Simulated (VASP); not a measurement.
# ZnHClO: constrained RPA: how the levels kept from screening move one pair's Coulomb integrals

ZnHClO, molecule in box, 4 atoms in the cell. PBE, constrained RPA for the effective Coulomb interaction; PAW potentials O_GW, Zn_GW, Cl_GW, H_GW (PBE set).

Room added around the molecule (Å): 8; Target states: HOMO and LUMO; Empty bands asked for: 350; Cutoff of the response function (eV): 80.

## Input

INCAR.step1:
```
ALGO = Normal
EDIFF = 1E-7
ENCUT = 420
GGA = PE
ISMEAR = -1
LASPH = True
LCHARG = False
LWAVE = True
NELM = 150
PREC = Accurate
SIGMA = 0.02
```

INCAR.step2, as INCAR.step1 but for:
```
- NELM = 150
+ LOPTICS = True
+ NBANDS = 363
+ NELM = 40
+ NELMIN = 12
```

INCAR.step3:
```
ALGO = CRPA
ENCUT = 420
ENCUTGW = 80
GGA = PE
ISMEAR = -1
LASPH = True
LCHARG = False
LOCALIZED_BASIS = BLOCH
LWAVE = False
NBANDS = 364
NTARGET_STATES = 13 14
PREC = Accurate
PRECFOCK = Fast
SIGMA = 0.02
```

INCAR.step4, as INCAR.step3 but for:
```
+ NCRPA_BANDS = 13 14
```

INCAR.step5 to INCAR.step6 change the same tag again: NCRPA_BANDS = 12 13 14 15, 11 12 13 14 15 16.

KPOINTS:
```
k-points
0
Gamma
  1 1 1
```

POSCAR:
```
ZnHClO
1.0
   11.4600000000      0.0000000000      0.0000000000
    0.0000000000     10.1600000000      0.0000000000
    0.0000000000      0.0000000000     10.0100000000
O Zn Cl H
1 1 1 1
Direct
    0.4231195400      0.6063927200      0.4187062900
    0.5241055800      0.5039419300      0.5021228900
    0.6511474700      0.3936072800      0.6002048000
    0.3488525300      0.5671112200      0.3997952000
```

Commands (each step's output is kept before the next begins):
```
cat potpaw_PBE.64/O_GW/POTCAR potpaw_PBE.64/Zn_GW/POTCAR potpaw_PBE.64/Cl_GW/POTCAR potpaw_PBE.64/H_GW/POTCAR > POTCAR
cp INCAR.step1 INCAR
mpirun -np 4 vasp_std > vasp.out
cp INCAR.step2 INCAR
mpirun -np 4 vasp_std > vasp.out
cp INCAR.step3 INCAR
mpirun -np 4 vasp_std > vasp.out
rm WFULL*.tmp
cp INCAR.step4 INCAR
mpirun -np 4 vasp_std > vasp.out
rm WFULL*.tmp
cp INCAR.step5 INCAR
mpirun -np 4 vasp_std > vasp.out
rm WFULL*.tmp
cp INCAR.step6 INCAR
mpirun -np 4 vasp_std > vasp.out
```

## Result

- Smallest screened Coulomb mean in the table (eV): 6.94
- Largest (eV): 7.09

The same integrals with different levels kept from screening:

| Transitions left out of the screening | Number of target states | Screened Coulomb mean (eV) | Screened exchange between states (eV) | Bare exchange between states (eV) |
|---|---|---|---|---|
| nothing | 2 | 6.94 | 0.17 | 0.20 |
| HOMO and LUMO (bands 13 to 14) | 2 | 6.94 | 0.18 | 0.20 |
| HOMO-1 to LUMO+1 (bands 12 to 15) | 2 | 6.97 | 0.18 | 0.20 |
| HOMO-2 to LUMO+2 (bands 11 to 16) | 2 | 7.09 | 0.18 | 0.20 |

Target levels:

| Band | Energy (eV) | Occupation |
|---|---|---|
| 13 | -6.73 | 1.00 |
| 14 | -2.05 | 0.00 |

VASP 6.6.1 took 203 s on 4 cores (AMD EPYC 7R13 (Zen 3)), a shared host.
